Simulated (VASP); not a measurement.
Output of a VASP run:

**OUTCAR**
```
 ion  position               nearest neighbor table
   1  0.000  0.000  0.000-   2 2.78   2 2.78   2 2.81   2 2.81
   2  0.245  0.255  0.255-   1 2.78   1 2.78   1 2.81   1 2.81
  LATTYP: Found a face centered orthorhombic cell.
 ALAT       =     6.3145140000
 B/A-ratio  =     1.0153741048
 C/A-ratio  =     1.0497802365
 Subroutine PRICEL returns:
 Original cell was already a primitive cell.
 Subroutine GETGRP returns: Found  4 space group operations
The static configuration has the point symmetry C_2 .
 The point group associated with its full space group is C_2h.
The dynamic configuration has the point symmetry C_2 .
 Subroutine INISYM returns: Found  4 space group operations
 Subroutine IBZKPT returns following result:
 Found    100 irreducible k-points:

 Following reciprocal coordinates:
            Coordinates               Weight
  0.000000  0.000000  0.000000      1.000000
  0.142857  0.000000  0.000000      4.000000
 -0.000000 -0.000000  0.142857      4.000000
  0.285714  0.000000  0.000000      4.000000
  0.000000  0.000000  0.285714      4.000000
  0.428571 -0.000000 -0.000000      4.000000
 -0.000000  0.000000  0.428571      4.000000
  0.142857  0.142857  0.000000      2.000000
  0.285714  0.142857  0.000000      4.000000
 -0.142857 -0.142857  0.142857      4.000000
  0.428571  0.142857  0.000000      4.000000
 -0.142857 -0.142857  0.285714      4.000000
 -0.428571  0.142857 -0.000000      4.000000
 -0.142857 -0.142857  0.428571      4.000000
 -0.285714  0.142857 -0.000000      4.000000
 -0.142857 -0.142857 -0.428571      4.000000
 -0.142857  0.142857 -0.000000      4.000000
  0.285714  0.285714  0.000000      2.000000
  0.428571  0.285714 -0.000000      4.000000
 -0.285714 -0.285714  0.142857      4.000000
 -0.428571  0.285714  0.000000      4.000000
 -0.285714 -0.285714  0.285714      4.000000
 -0.285714  0.285714  0.000000      4.000000
  0.428571  0.428571  0.000000      2.000000
 -0.428571  0.428571  0.000000      4.000000
  0.142857  0.000000  0.142857      2.000000
  0.285714  0.000000  0.142857      4.000000
  0.142857 -0.000000  0.285714      4.000000
  0.428571  0.000000  0.142857      4.000000
  0.142857  0.000000  0.428571      4.000000
 -0.428571  0.000000  0.142857      4.000000
  0.142857 -0.000000 -0.428571      4.000000
 -0.285714  0.000000  0.142857      4.000000
  0.142857 -0.000000 -0.285714      4.000000
 -0.142857  0.000000  0.142857      4.000000
  0.000000  0.142857  0.142857      2.000000
  0.285714  0.142857  0.142857      2.000000
 -0.000000 -0.142857  0.142857      2.000000
  0.428571  0.142857  0.142857      4.000000
  0.000000 -0.142857  0.285714      4.000000
   k-points           NKPTS =    100   k-points in BZ     NKDIM =    100   number of bands    NBANDS=     36
   number of dos      NEDOS =    301   number of ions     NIONS =      2
   total plane-waves  NPLWV =  27000
   dimension x,y,z NGX =    30 NGY =   30 NGZ =   30
   dimension x,y,z NGXF=    60 NGYF=   60 NGZF=   60
   ions per type =               2
   PREC   = accura    normal or accurate (medium, high low for compatibility)
   ISTART =      0    job   : 0-new  1-cont  2-samecut
   ICHARG =      2    charge: 1-file 2-atom 10-const
   ISPIN  =      1    spin polarized calculation?
   LNONCOLLINEAR =      F non collinear calculations
   LSORBIT =      F    spin-orbit coupling
   INIWAV =      1    electr: 0-lowe 1-rand  2-diag
   ENCUT  =  400.0 eV  29.40 Ry    5.42 a.u.   7.46  7.52  7.34*2*pi/ulx,y,z
   NELM   =    100;   NELMIN=  2; NELMDL= -5     # of ELM steps
   EDIFF  = 0.1E-05   stopping-criterion for ELM
   LREAL  =      F    real-space projection
   NLSPLINE    = F    spline interpolate recip. space projectors
   LMAXMIX     =    4 max onsite mixed and CHGCAR
   VOSKOWN=      0    Vosko Wilk Nusair interpolation
   EDIFFG = 0.1E-04   stopping-criterion for IOM
...
```

**OSZICAR**
```
       N       E                     dE             d eps       ncg     rms          rms(c)
DAV:   1     0.262832086866E+03    0.26283E+03   -0.10182E+04  8572   0.963E+02
DAV:   2     0.309323153481E+02   -0.23190E+03   -0.21828E+03  7292   0.340E+02
DAV:   3    -0.625174753109E+01   -0.37184E+02   -0.36836E+02  8300   0.956E+01
DAV:   4    -0.761824417150E+01   -0.13665E+01   -0.13653E+01  8752   0.210E+01
DAV:   5    -0.765158654839E+01   -0.33342E-01   -0.33339E-01  9688   0.314E+00    0.335E+00
DAV:   6    -0.760564400987E+01    0.45943E-01   -0.22264E-02 10332   0.117E+00    0.195E+00
DAV:   7    -0.758305792161E+01    0.22586E-01   -0.34574E-02  9856   0.131E+00    0.177E-01
DAV:   8    -0.758497624410E+01   -0.19183E-02   -0.50994E-03  8368   0.463E-01    0.645E-02
DAV:   9    -0.758536406610E+01   -0.38782E-03   -0.38732E-04  8380   0.118E-01    0.207E-02
DAV:  10    -0.758539754931E+01   -0.33483E-04   -0.41257E-05  9152   0.268E-02    0.704E-03
DAV:  11    -0.758540291692E+01   -0.53676E-05   -0.60427E-06  7496   0.992E-03    0.104E-03
DAV:  12    -0.758540304276E+01   -0.12585E-06   -0.51082E-07  8052   0.410E-03
   1 F= -.75854030E+01 E0= -.75852685E+01  d E =-.269021E-03
```

**OUTCAR**
```
------------------------ aborting loop because EDIFF is reached ----------------------------------------
  FORCE on cell =-STRESS in cart. coord.  units (eV):
  Direction    XX          YY          ZZ          XY          YZ          ZX
  --------------------------------------------------------------------------------------
  Total        1.8212101      2.0039434      1.3714987      0.0000000     -0.3385522      0.0000000
  in kB       43.4896953     47.8532863     32.7507835      0.0000000     -8.0844763      0.0000000
  external PRESSURE =      41.3645884 kB  Pullay stress =       0.0000000 kB
  volume of cell :       67.09
      direct lattice vectors                 reciprocal lattice vectors
     0.000000000  3.157257000  3.314426000    -0.155967455  0.158365315  0.150855684
     3.205797000  0.000000000  3.314426000     0.155967455 -0.158365315  0.150855684
     3.205797000  3.157257000  0.000000000     0.155967455  0.158365315 -0.150855684
 POSITION                                       TOTAL-FORCE (eV/Angst)
 -----------------------------------------------------------------------------------
      0.00000      0.00000      0.00000         0.263019      0.000000      0.000000
      1.63463      1.57863      1.65721        -0.263019      0.000000      0.000000
 -----------------------------------------------------------------------------------
    total drift:                               -0.000140      0.000000     -0.000000
  FREE ENERGIE OF THE ION-ELECTRON SYSTEM (eV)
  ---------------------------------------------------
  free  energy   TOTEN  =        -7.5854030428 eV

  energy  without entropy=       -7.5851340218  energy(sigma->0) =       -7.58526853
```
(Selected blocks of OUTCAR.)

File POSCAR:
```
Sn
1
    0.0000000000     3.1572570000     3.3144260000
    3.2057970000     0.0000000000     3.3144260000
    3.2057970000     3.1572570000     0.0000000000
Sn
2
Direct
  0.0000000000   0.0000000000   0.0000000000
  0.2450510000   0.2549490000   0.2549490000
```

**Question.** Write an INCAR and KPOINTS that could have produced this output.

**Answer.** One answer among several that fit: the input of the run itself, PBE GGA, plane waves, VASP's PBE PAW potentials (set 64).

KPOINTS:
```
Automatic
0
G
7 7 7
0 0 0
```

INCAR:
```
! general
SYSTEM  = Sn
PREC    = Accurate
ENCUT   = 400
LREAL   = .FALSE.
LASPH   = .TRUE.
NBANDS  = 36

! electronic loop
EDIFF   = 1E-6
NELM    = 100
ALGO    = Normal
LMAXMIX = 4

! smearing
ISMEAR  = 0
SIGMA   = 0.05

! functional
GGA     = PE

! ions
ISIF    = 2

! output
LWAVE   = .FALSE.
LCHARG  = .FALSE.
```

POTCAR, in this order: Sn_d (PBE.64 set). Program: vasp_std.

The compound is Sn in the diamond structure, grey tin, stable below 13 °C. Here its cubic cell is strained to a face-centred orthorhombic one and the atoms are displaced from their ideal sites, so the stress and forces are not those of grey tin at rest. The run is one of a series of settings (NBANDS = 36 against the base run), some of them coarse on purpose.
